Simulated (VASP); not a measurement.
# LuBi2ClO4 (P4/mmm) in VASP: single point with r2SCAN

Aim: the single point of LuBi2ClO4 with r2SCAN.

Everything below comes from runs of VASP 6.6.1. Logs are shortened: lines on timing, memory, paths and dates and some standing lists are left out, and cuts for length are marked.

## 1. The cell of the first run

It takes space group P4/mmm (No. 123, tetragonal). Conventional cell: a = 3.849 Å, b = 3.849 Å, c = 9.140 Å, α = 90.00°, β = 90.00°, γ = 90.00°. Lu (site symmetry 4/mmm) has 8 O at 2.34 Å within 3.1 Å. Bi (site symmetry 4mm) has 4 O at 2.24 Å within 3.0 Å. Within 3.0 Å of O (site symmetry 2mm) lie 2 Bi at 2.24 Å and 2 Lu at 2.34 Å and 5 O at 2.67 to 2.72 Å. Within 4.6 Å of Cl (site symmetry 4/mmm) lie 8 Bi at 3.44 Å and 8 O at 3.76 Å and 4 Cl at 3.85 Å and 2 Lu at 4.57 Å.

## 2. Single point, r2SCAN

The input, POSCAR:

```
LuBi2ClO4
1.0
    3.8491390000      0.0000000000      0.0000000000
    0.0000000000      3.8491390000      0.0000000000
    0.0000000000      0.0000000000      9.1398010000
Lu Bi O Cl
1 2 4 1
Direct
    0.0000000000      0.0000000000      0.0000000000
    0.5000000000      0.5000000000      0.7293000000
    0.5000000000      0.5000000000      0.2707000000
    0.5000000000      0.0000000000      0.8540000000
    0.0000000000      0.5000000000      0.8540000000
    0.5000000000      0.0000000000      0.1460000000
    0.0000000000      0.5000000000      0.1460000000
    0.0000000000      0.0000000000      0.5000000000
```

The input, INCAR.step1:

```
ALGO = Normal
EDIFF = 1E-4
ENCUT = 520
GGA = PE
ISMEAR = -1
LASPH = T
LCHARG = F
LREAL = F
LWAVE = T
NBANDS = 53
NELM = 60
PREC = Accurate
SIGMA = 0.1
```

The input, INCAR.step2:

```
ALGO = Normal
EDIFF = 1E-6
ENCUT = 520
ISIF = 2
ISMEAR = -1
ISTART = 1
LASPH = T
LCHARG = F
LMIXTAU = T
LREAL = F
LWAVE = F
METAGGA = R2SCAN
NBANDS = 53
NELM = 60
PREC = Accurate
SIGMA = 0.1
```

The input, KPOINTS:

```
k-points
0
Gamma
  7 7 3
```

Potentials or basis: VASP PAW PBE potentials, release 64 (Lu, Bi_d, O, Cl).

Launch:

```sh
$ cat potpaw_PBE.64/Lu/POTCAR potpaw_PBE.64/Bi_d/POTCAR potpaw_PBE.64/O/POTCAR potpaw_PBE.64/Cl/POTCAR > POTCAR
$ cp INCAR.step1 INCAR
$ mpirun -np 1 vasp_std > vasp.out
$ cp INCAR.step2 INCAR
$ mpirun -np 1 vasp_std > vasp.out
```

OUTCAR:

```text
EDIFF = 1E-6
   ENCUT = 520
   ISIF = 2
   ISMEAR = -1
   ISTART = 1
   LASPH = T
   LREAL = F
   METAGGA = R2SCAN
   NELM = 60
   PREC = Accurate

 ion  position               nearest neighbor table
   1  0.000  0.000  0.000-   4 2.34   5 2.34   6 2.34   7 2.34   5 2.34   7 2.34   4 2.34   6 2.34
                             2 3.68   3 3.68   2 3.68   3 3.68   2 3.68   3 3.68   2 3.68   3 3.68
   2  0.500  0.500  0.729-   4 2.24   5 2.24   4 2.24   5 2.24   1 3.68   1 3.68   1 3.68   1 3.68

   3  0.500  0.500  0.271-   6 2.24   7 2.24   6 2.24   7 2.24   1 3.68   1 3.68   1 3.68   1 3.68

   4  0.500  0.000  0.854-   2 2.24   2 2.24   1 2.34   1 2.34
   5  0.000  0.500  0.854-   2 2.24   2 2.24   1 2.34   1 2.34
   6  0.500  0.000  0.146-   3 2.24   3 2.24   1 2.34   1 2.34
   7  0.000  0.500  0.146-   3 2.24   3 2.24   1 2.34   1 2.34
   8  0.000  0.000  0.500-

  LATTYP: Found a simple tetragonal cell.
 ALAT       =     3.8491390000
 C/A-ratio  =     2.3745053114

  Lattice vectors:

 A1 = (   3.8491390000,   0.0000000000,   0.0000000000)
 A2 = (   0.0000000000,   3.8491390000,   0.0000000000)
 A3 = (   0.0000000000,   0.0000000000,   9.1398010000)

Analysis of symmetry for initial positions (statically):
=====================================================================
 Subroutine PRICEL returns:
 Original cell was already a primitive cell.

 Routine SETGRP: Setting up the symmetry group for a
 simple tetragonal supercell.

 Subroutine GETGRP returns: Found 16 space group operations
 (whereof 16 operations were pure point group operations)
 out of a pool of 16 trial point group operations.

The static configuration has the point symmetry D_4h.

Analysis of symmetry for dynamics (positions and initial velocities):
=====================================================================
 Subroutine PRICEL returns:
 Original cell was already a primitive cell.

 Routine SETGRP: Setting up the symmetry group for a
 simple tetragonal supercell.

 Subroutine GETGRP returns: Found 16 space group operations
 (whereof 16 operations were pure point group operations)
 out of a pool of 16 trial point group operations.

The dynamic configuration has the point symmetry D_4h.

 Subroutine INISYM returns: Found 16 space group operations
 (whereof 16 operations are pure point group operations),
 and found     1 'primitive' translations

----------------------------------------------------------------------------------------

                                     Primitive cell

  volume of cell :     135.4141

  direct lattice vectors                    reciprocal lattice vectors
     3.849139000  0.000000000  0.000000000     0.259798360  0.000000000  0.000000000
     0.000000000  3.849139000  0.000000000     0.000000000  0.259798360  0.000000000
     0.000000000  0.000000000  9.139801000     0.000000000  0.000000000  0.109411573

  length of vectors
     3.849139000  3.849139000  9.139801000     0.259798360  0.259798360  0.109411573

  position of ions in fractional coordinates (direct lattice)
     0.000000000  0.000000000  0.000000000
     0.500000000  0.500000000  0.729300000
     0.500000000  0.500000000  0.270700000
     0.500000000  0.000000000  0.854000000
     0.000000000  0.500000000  0.854000000
     0.500000000  0.000000000  0.146000000
     0.000000000  0.500000000  0.146000000
     0.000000000  0.000000000  0.500000000

  ion indices of the primitive-cell ions
   primitive index   ion index
                 1           1
                 2           2
                 3           3
                 4           4
                 5           5
                 6           6
                 7           7
                 8           8

----------------------------------------------------------------------------------------

 KPOINTS: k-points

Automatic generation of k-mesh.
 Grid dimensions read from file:
 generate k-points for:    7    7    3

 Generating k-lattice:

  Cartesian coordinates                     Fractional coordinates (reciprocal lattice)
     0.037114051  0.000000000  0.000000000     0.142857143  0.000000000  0.000000000
     0.000000000  0.037114051  0.000000000     0.000000000  0.142857143  0.000000000
     0.000000000  0.000000000  0.036470524     0.000000000  0.000000000  0.333333333

  Length of vectors
     0.037114051  0.037114051  0.036470524

  Shift w.r.t. Gamma in fractional coordinates (k-lattice)
     0.000000000  0.000000000  0.000000000

 Subroutine IBZKPT returns following result:
 ===========================================

 Found     20 irreducible k-points:

 Following reciprocal coordinates:
            Coordinates               Weight
  0.000000  0.000000  0.000000      1.000000
  0.142857  0.000000  0.000000      4.000000
  0.285714  0.000000  0.000000      4.000000
  0.428571  0.000000  0.000000      4.000000
  0.142857  0.142857  0.000000      4.000000
  0.285714  0.142857  0.000000      8.000000
[... 12 lines left out ...]
  0.428571  0.285714  0.333333     16.000000
  0.428571  0.428571  0.333333      8.000000
   k-points           NKPTS =     20   k-points in BZ     NKDIM =     20   number of bands    NBANDS=     53
   number of dos      NEDOS =    301   number of ions     NIONS =      8
   total plane-waves  NPLWV =  63000
   dimension x,y,z NGX =    30 NGY =   30 NGZ =   70
   dimension x,y,z NGXF=    60 NGYF=   60 NGZF=  140
   ions per type =               1   2   4   1
   NGX,Y,Z   is equivalent  to a cutoff of  12.96, 12.96, 12.73 a.u.
   NGXF,Y,Z  is equivalent  to a cutoff of  25.91, 25.91, 25.46 a.u.
 SYSTEM =  unknown system
   PREC   = accura    normal or accurate (medium, high low for compatibility)
   ISTART =      1    job   : 0-new  1-cont  2-samecut
   ICHARG =      0    charge: 1-file 2-atom 10-const
   ISPIN  =      1    spin polarized calculation?
   LNONCOLLINEAR =      F non collinear calculations
   LSORBIT =      F    spin-orbit coupling
   LASPH  =      T    aspherical Exc in radial PAW
   ENCUT  =  520.0 eV  38.22 Ry    6.18 a.u.   7.16  7.16 16.99*2*pi/ulx,y,z
   NELM   =     60;   NELMIN=  2; NELMDL=  0     # of ELM steps
   EDIFF  = 0.1E-05   stopping-criterion for ELM
   LREAL  =      F    real-space projection
   EDIFFG = 0.1E-04   stopping-criterion for IOM
   NSW    =      0    number of steps for IOM
   IBRION =     -1    ionic relax: 0-MD 1-quasi-New 2-CG
   NFREE  =      0    steps in history (QN), initial steepest desc. (CG)
   ISIF   =      2    stress and relaxation
   ISYM   =      2    0-nonsym 1-usesym 2-fastsym
   POTIM  = 0.5000    time-step for ionic-motion
   TEBEG  =    0.0;   TEEND  =   0.0 temperature during run
   PSTRESS=    0.0 pullay stress
   NELECT =      86.0000    total number of electrons
   NUPDOWN=      -1.0000    fix difference up-down
   EMIN   =  10.00;   EMAX   =-10.00  energy-range for DOS
   EFERMI =   0.00;   METHOD = LEGACY
   ISMEAR =    -1;   SIGMA  =   0.10  broadening in eV -4-tet -1-fermi 0-gaus
   EFERMI_NEDOS =   21; number of points for ismear=-14 and -15
   IALGO  =     38    algorithm
   IMIX   =      4    mixing-type and parameters
     AMIX     =   0.40;   BMIX     =  1.00
     AMIX_MAG =   1.60;   BMIX_MAG =  1.00
  volume/ion in A,a.u.               =      16.93       114.23
  Fermi-wavevector in a.u.,A,eV,Ry     =   1.407191  2.659205 26.942068  1.980186
  Thomas-Fermi vector in A             =   2.529475
   LORBIT       =      0    0 simple, 1 ext, 2 COOP (PROOUT), +10 PAW based schemes
   METAGGA = R2SCAN    functional components
   LHFCALC =     F    Hartree Fock is set to
   AEXX    =    0.0000 exact exchange contribution
   IVDW    =     0    specifies the selected vdW correction
   LEPSILON=     F    determine dielectric tensor
   LRPA    =     F    only Hartree local field effects (RPA)
 non-spin polarized calculation
  energy-cutoff  :      520.00
  volume of cell :      135.41
 maximum number of plane-waves:      3670
 NGX is ok and might be reduce to    30
   NGX = 15   NGY = 15   NGZ = 33

 number of electron      86.0000016 magnetization

 Free energy of the ion-electron system (eV)
  ---------------------------------------------------
  ext. energy  EPLUGINS =         0.00000000
  ---------------------------------------------------
  free energy    TOTEN  =      -202.68712279 eV

  energy without entropy =     -202.68711408  energy(sigma->0) =     -202.68711844

 E-fermi :   4.8903     XC(G=0): -11.1052

 val. band max:        3.7446391151   @ k =   0.4286   0.4286   0.3333
 cond. band min:       5.7136565264   @ k =   0.0000   0.0000   0.0000
 fundamental gap:      1.9690174113
 Fermi energy:         4.8902651087

 k-point     1 :       0.0000    0.0000    0.0000
  band No.  band energies     occupation
      1     -51.2888      2.00000
      2     -21.5278      2.00000
      3     -21.3334      2.00000
      4     -21.3334      2.00000
      5     -19.0186      2.00000
      6     -19.0120      2.00000
[... 45 lines left out ...]
     52      11.9042      0.00000
     53      12.1475      0.00000

 k-point     2 :       0.1429    0.0000    0.0000
  band No.  band energies     occupation
      1     -51.2882      2.00000
      2     -21.5123      2.00000
      3     -21.3876      2.00000
      4     -21.3316      2.00000
      5     -19.0013      2.00000
      6     -18.9979      2.00000
[... 45 lines left out ...]
     52      12.2691      0.00000
     53      12.8082      0.00000

 k-point     3 :       0.2857    0.0000    0.0000
  band No.  band energies     occupation
      1     -51.2869      2.00000
      2     -21.5045      2.00000
      3     -21.4770      2.00000
      4     -21.3273      2.00000
      5     -18.9665      2.00000
      6     -18.9649      2.00000
[... 45 lines left out ...]
     52      12.8073      0.00000
     53      13.0837      0.00000
[... 841 lines left out ...]
 k-point    19 :       0.4286    0.2857    0.3333
  band No.  band energies     occupation
      1     -51.2840      2.00000
      2     -21.5869      2.00000
      3     -21.4941      2.00000
      4     -21.3961      2.00000
      5     -18.9277      2.00000
      6     -18.9158      2.00000
[... 45 lines left out ...]
     52      12.8802      0.00000
     53      13.3188      0.00000

 k-point    20 :       0.4286    0.4286    0.3333
  band No.  band energies     occupation
      1     -51.2830      2.00000
      2     -21.5833      2.00000
      3     -21.5827      2.00000
      4     -21.3663      2.00000
      5     -18.9306      2.00000
      6     -18.9228      2.00000
[... 45 lines left out ...]
     52      12.6714      0.00000
     53      13.1484      0.00000

------------------------ aborting loop because EDIFF is reached ----------------------------------------

  FORCE on cell =-STRESS in cart. coord.  units (eV):
  Direction    XX          YY          ZZ          XY          YZ          ZX
  --------------------------------------------------------------------------------------
  -------------------------------------------------------------------------------------
  Total       -1.2424040     -1.2424040     -1.1307886      0.0000000      0.0000000      0.0000000
  in kB      -14.6997347    -14.6997347    -13.3791357      0.0000000      0.0000000      0.0000000
  external PRESSURE =     -14.2595350 kB  Pullay stress =       0.0000000 kB

 VOLUME and BASIS-vectors are now :
 -----------------------------------------------------------------------------
  energy-cutoff  :      520.00
  volume of cell :      135.41
      direct lattice vectors                 reciprocal lattice vectors
     3.849139000  0.000000000  0.000000000     0.259798360  0.000000000  0.000000000
     0.000000000  3.849139000  0.000000000     0.000000000  0.259798360  0.000000000
     0.000000000  0.000000000  9.139801000     0.000000000  0.000000000  0.109411573

 POSITION                                       TOTAL-FORCE (eV/Angst)
 -----------------------------------------------------------------------------------
      0.00000      0.00000      0.00000        -0.000000      0.000000      0.000000
      1.92457      1.92457      6.66566        -0.000000     -0.000000      0.135128
      1.92457      1.92457      2.47414        -0.000000     -0.000000     -0.135128
      1.92457      0.00000      7.80539        -0.000000      0.000000     -0.274314
      0.00000      1.92457      7.80539         0.000000      0.000000     -0.274314
      1.92457      0.00000      1.33441        -0.000000      0.000000      0.274314
      0.00000      1.92457      1.33441        -0.000000      0.000000      0.274314
      0.00000      0.00000      4.56990        -0.000000      0.000000      0.000000
 -----------------------------------------------------------------------------------
    total drift:                                0.000000      0.000000     -0.000000

  FREE ENERGIE OF THE ION-ELECTRON SYSTEM (eV)
  ---------------------------------------------------
  free  energy   TOTEN  =      -202.6871227921 eV

  energy  without entropy=     -202.6871140830  energy(sigma->0) =     -202.68711844
```

Run time: 20 min. Hardware: 1 thread of AMD EPYC 7R43 (Zen 3), shared host; peak memory 0.31 GiB.

What came out:

* Free energy: -202.6871 eV
* Pressure: -1.4 GPa
* Largest force: 0.274 eV/Å
* Band gap on the k mesh: 1.97 eV (least direct gap 2.09 eV)

Forces in eV/Å, atoms in the order of the input:
```
Lu   0.000  0.000  0.000
Bi   0.000  0.000  0.135
Bi   0.000  0.000 -0.135
O    0.000  0.000 -0.274
O    0.000  0.000 -0.274
O    0.000  0.000  0.274
O    0.000  0.000  0.274
Cl   0.000  0.000  0.000
```

Stress tensor (GPa, compression positive):
```
-1.47  0.00  0.00
 0.00 -1.47  0.00
 0.00  0.00 -1.34
```

Caveat: the PAW data sets were made with another functional, which shifts forces and pressure a little; spin-orbit coupling is left out, which moves the levels of the heavy elements. A k mesh can miss the band edges.
